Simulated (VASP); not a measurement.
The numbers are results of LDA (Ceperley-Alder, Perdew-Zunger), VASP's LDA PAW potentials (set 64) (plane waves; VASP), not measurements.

The input files of a VASP run:

**POSCAR**
```
YN
1
    0.0000000000     2.4111855925     2.4111855925
    2.4111855925     0.0000000000     2.4111855925
    2.4111855925     2.4111855925     0.0000000000
Y N
1 1
Direct
  0.0000000000   0.0000000000   0.0000000000
  0.5000000000   0.5000000000   0.5000000000
```

KPOINTS:
```
k-points along high-symmetry lines
15
Line-mode
Reciprocal
  0.000000   0.000000   0.000000 ! GAMMA
  0.500000   0.000000   0.500000 ! X

  0.500000   0.000000   0.500000 ! X
  0.625000   0.250000   0.625000 ! U

  0.375000   0.375000   0.750000 ! K
  0.000000   0.000000   0.000000 ! GAMMA

  0.000000   0.000000   0.000000 ! GAMMA
  0.500000   0.500000   0.500000 ! L

  0.500000   0.500000   0.500000 ! L
  0.500000   0.250000   0.750000 ! W

  0.500000   0.250000   0.750000 ! W
  0.500000   0.000000   0.500000 ! X
```

INCAR:
```
SYSTEM = YN
PREC = Accurate
ENCUT = 520
EDIFF = 1E-7
NELM = 100
ALGO = Normal
LREAL = .FALSE.
LASPH = .TRUE.
ISMEAR = 0
SIGMA = 0.05
LMAXMIX = 4
LWAVE = .FALSE.
LCHARG = .FALSE.
LORBIT = 11
ICHARG = 11
```

POTCAR, in this order: Y_sv N (LDA.64 set). Program: vasp_std. Read from the step before: CHGCAR.

What VASP printed:

### OUTCAR
```
 ion  position               nearest neighbor table
   1  0.000  0.000  0.000-   2 2.41   2 2.41   2 2.41   2 2.41   2 2.41   2 2.41
   2  0.500  0.500  0.500-   1 2.41   1 2.41   1 2.41   1 2.41   1 2.41   1 2.41
  LATTYP: Found a face centered cubic cell.
 ALAT       =     4.8223711850
 Subroutine PRICEL returns:
 Original cell was already a primitive cell.
 Subroutine GETGRP returns: Found 48 space group operations
The static configuration has the point symmetry O_h .
The dynamic configuration has the point symmetry O_h .
 Subroutine INISYM returns: Found 48 space group operations
   k-points           NKPTS =     90   k-points in BZ     NKDIM =     90   number of bands    NBANDS=     12
   number of dos      NEDOS =    301   number of ions     NIONS =      2
   total plane-waves  NPLWV =  21952
   dimension x,y,z NGX =    28 NGY =   28 NGZ =   28
   dimension x,y,z NGXF=    56 NGYF=   56 NGZF=   56
   ions per type =               1   1
   PREC   = accura    normal or accurate (medium, high low for compatibility)
   ISTART =      0    job   : 0-new  1-cont  2-samecut
   ICHARG =     11    charge: 1-file 2-atom 10-const
   ISPIN  =      1    spin polarized calculation?
   LNONCOLLINEAR =      F non collinear calculations
   LSORBIT =      F    spin-orbit coupling
   INIWAV =      1    electr: 0-lowe 1-rand  2-diag
   ENCUT  =  520.0 eV  38.22 Ry    6.18 a.u.   6.34  6.34  6.34*2*pi/ulx,y,z
   NELM   =    100;   NELMIN=  2; NELMDL= -5     # of ELM steps
   EDIFF  = 0.1E-06   stopping-criterion for ELM
   LREAL  =      F    real-space projection
   NLSPLINE    = F    spline interpolate recip. space projectors
   LMAXMIX     =    4 max onsite mixed and CHGCAR
   VOSKOWN=      0    Vosko Wilk Nusair interpolation
   EDIFFG = 0.1E-05   stopping-criterion for IOM
   NSW    =      0    number of steps for IOM
   NBLOCK =      1;   KBLOCK =      1    inner block; outer block
   IBRION =     -1    ionic relax: 0-MD 1-quasi-New 2-CG
   NFREE  =      0    steps in history (QN), initial steepest desc. (CG)
   ISIF   =      2    stress and relaxation
   ISYM   =      2    0-nonsym 1-usesym 2-fastsym
   TEIN   =    0.0    initial temperature
   TEBEG  =    0.0;   TEEND  =   0.0 temperature during run
   SMASS  =  -3.00    Nose mass-parameter (am)
   PSTRESS=    0.0 pullay stress
   NELECT =      16.0000    total number of electrons
   EFERMI =   0.00;   METHOD = LEGACY
   ISMEAR =     0;   SIGMA  =   0.05  broadening in eV -4-tet -1-fermi 0-gaus
   IALGO  =     38    algorithm
   LDIAG  =      T    sub-space diagonalisation (order eigenvalues)
   IMIX   =      4    mixing-type and parameters
     AMIX     =   0.40;   BMIX     =  1.00
     AMIX_MAG =   1.60;   BMIX_MAG =  1.00
     AMIN     =   0.10
   GGA     = CA    functional components
   VOSKOWN =     0    Vosko Wilk Nusair interpolation
   LHFCALC =     F    Hartree Fock is set to
   LHFONE  =     F    Hartree Fock one center treatment
   AEXX    =    0.0000 exact exchange contribution
   IVDW    =     0    specifies the selected vdW correction
   LEPSILON=     F    determine dielectric tensor
   LRPA    =     F    only Hartree local field effects (RPA)
  energy-cutoff  :      520.00
  volume of cell :       28.04
      direct lattice vectors                 reciprocal lattice vectors
     0.000000000  2.411185592  2.411185592    -0.207366866  0.207366866  0.207366866
     2.411185592  0.000000000  2.411185592     0.207366866 -0.207366866  0.207366866
     2.411185592  2.411185592  0.000000000     0.207366866  0.207366866 -0.207366866
 k-point     1 :   0.0000 0.0000 0.0000  plane waves:     749
 k-point     2 :   0.0357 0.0000 0.0357  plane waves:     741
 k-point     3 :   0.0714 0.0000 0.0714  plane waves:     741
 k-point     4 :   0.1071 0.0000 0.1071  plane waves:     753
 k-point     5 :   0.1429 0.0000 0.1429  plane waves:     769
 k-point     6 :   0.1786 0.0000 0.1786  plane waves:     761
 k-point     7 :   0.2143 0.0000 0.2143  plane waves:     753
 k-point     8 :   0.2500 0.0000 0.2500  plane waves:     769
 k-point     9 :   0.2857 0.0000 0.2857  plane waves:     753
 k-point    10 :   0.3214 0.0000 0.3214  plane waves:     753
...
```

File OSZICAR:
```
       N       E                     dE             d eps       ncg     rms          rms(c)
DAV:   1     0.516295052685E+02    0.51630E+02   -0.88453E+03  2160   0.134E+03
DAV:   2    -0.143494916899E+02   -0.65979E+02   -0.61205E+02  2732   0.246E+02
DAV:   3    -0.173194696970E+02   -0.29700E+01   -0.28687E+01  2980   0.418E+01
DAV:   4    -0.174251999407E+02   -0.10573E+00   -0.10506E+00  2820   0.705E+00
DAV:   5    -0.174277279624E+02   -0.25280E-02   -0.25273E-02  2892   0.887E-01
DAV:   6    -0.174277765761E+02   -0.48614E-04   -0.48613E-04  2896   0.977E-02
DAV:   7    -0.174277770025E+02   -0.42647E-06   -0.42699E-06  2712   0.899E-03
DAV:   8    -0.174277770088E+02   -0.62673E-08   -0.59075E-08  1884   0.905E-04
   1 F= -.17427777E+02 E0= -.17425828E+02  d E =-.389850E-02
```

File OUTCAR:
```
 val. band max:        4.1999422497   @ k =   0.5000   0.0000   0.5000

 cond. band min:       4.2258314266   @ k =   0.4643   0.0000   0.4643



 k-point     1 :       0.0000    0.0000    0.0000
  band No.  band energies     occupation
      1     -36.1807      2.00000
      2     -15.9095      2.00000
      3     -15.9095      2.00000
      4     -15.9095      2.00000
      5      -8.6135      2.00000
      6       4.1874      1.50992
      7       4.1874      1.50991
      8       4.1874      1.50991
      9       7.2992      0.00000
     10       7.2992      0.00000
     11       7.2992      0.00000
     12       8.7176      0.00000

 k-point     2 :       0.0357    0.0000    0.0357
  band No.  band energies     occupation
      1     -36.1782      2.00000
      2     -15.9297      2.00000
      3     -15.9144      2.00000
      4     -15.9144      2.00000
      5      -8.5779      2.00000
      6       3.9965      2.00000
      7       4.1550      1.89193
      8       4.1550      1.89192
      9       7.2322      0.00000
     10       7.3897      0.00000
     11       7.3897      0.00000
     12       8.8049      0.00000

 k-point     3 :       0.0714    0.0000    0.0714
  band No.  band energies     occupation
      1     -36.1710      2.00000
      2     -15.9878      2.00000
      3     -15.9290      2.00000
      4     -15.9290      2.00000
      5      -8.4768      2.00000
      6       3.5267      2.00000
      7       4.0709      1.99993
      8       4.0709      1.99993
      9       7.0441      0.00000
     10       7.6459      0.00000
     11       7.6459      0.00000
     12       8.9550      0.00000

 k-point     4 :       0.1071    0.0000    0.1071
  band No.  band energies     occupation
      1     -36.1593      2.00000
      2     -16.0764      2.00000
      3     -15.9524      2.00000
      4     -15.9524      2.00000
      5      -8.3268      2.00000
      6       2.9535      2.00000
      7       3.9632      2.00000
...
```

The density is held fixed in this step, so its total energy and stress have no physical meaning.

The compound is YN in the rock salt structure. It was relaxed first.
